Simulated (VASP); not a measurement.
VASP inputs for InBi2B (ordered alloy on zincblende lattice)

INCAR

```
NSW = 0
ENCUT = 520
GGA = PE
SIGMA = 0.02
LASPH = .TRUE.
NBANDS = 31
IBRION = -1
EDIFF = 1E-7
PREC = Accurate
ISMEAR = -1
LCHARG = .FALSE.
LWAVE = .FALSE.
NELM = 120
LREAL = .FALSE.
ISIF = 2
```

KPOINTS

```
KPOINTS created by Atomic Simulation Environment
0
Gamma
8 8 8
0 0 0
```

KPOINTS_OPT

```
special points
11
Reciprocal
0.0000000000 0.0000000000 0.0000000000 1
0.5000000000 0.0000000000 0.0000000000 1
0.5000000000 0.1850711946 -0.1850711946 1
0.8149288054 0.5000000000 0.1850711946 1
0.5000000000 0.5000000000 0.5000000000 1
0.3425355973 0.0000000000 -0.3425355973 1
0.6574644027 0.3425355973 0.0000000000 1
0.5000000000 0.5000000000 0.0000000000 1
0.6574644027 0.6574644027 0.1850711946 1
0.8149288054 0.3425355973 0.3425355973 1
0.1250000000 0.1250000000 0.1250000000 1
```

POSCAR

```
B  In Bi
 1.0000000000000000
     2.1345902647341721    1.2324062639696880    7.4173013935202059
    -2.1345902647341721    1.2324062639696880    7.4173013935202059
     0.0000000000000000   -2.4648125278917994    7.4173013935281098
 B   In  Bi
   1   1   2
Cartesian
  2.1345902647341721  1.2324062639696367  7.3932564558728178
 -0.0000000000000000  0.0000000000235570 11.0177083782959393
  0.0000000000000001  0.0000000000173079  8.0949775321294428
 -0.0000000000000001  0.0000000000424458 19.8521913454421188
```

VASP ran with the recommended PBE PAW datasets (46 valence electrons in the cell).

Question: What does this run give?

Answer: gap between bands v and c -1.22 eV (bands overlap: a metal); least direct gap 0.00 eV; pressure 1.3 GPa; largest force 0.26 eV/Å.

Band v is the last that the valence electrons fill when counted band by band, and c is the next. Levels in eV from the top of v:

| point | v−1 | v | c | c+1 |
| --- | --- | --- | --- | --- |
| Γ | -1.19 | -0.52 | 0.08 | 0.08 |
| L | -3.31 | -1.74 | -0.03 | 1.36 |
| B1 | -3.25 | -2.63 | 0.37 | 0.69 |
| B | -3.25 | -2.63 | 0.37 | 0.69 |
| Z | -1.53 | -0.29 | -0.29 | 1.46 |
| X | -3.33 | -2.64 | 0.25 | 1.19 |
| Q | -3.33 | -2.64 | 0.25 | 1.19 |
| F | -2.10 | -1.33 | -1.22 | -0.19 |

Time and hardware: the PBE single point behind this (4 atoms in its input) took 11 min (wall time) on one MPI rank of Intel Xeon Platinum 8488C. Command: `mpirun -np 1 vasp_std`. The host was shared, so the time is rough.
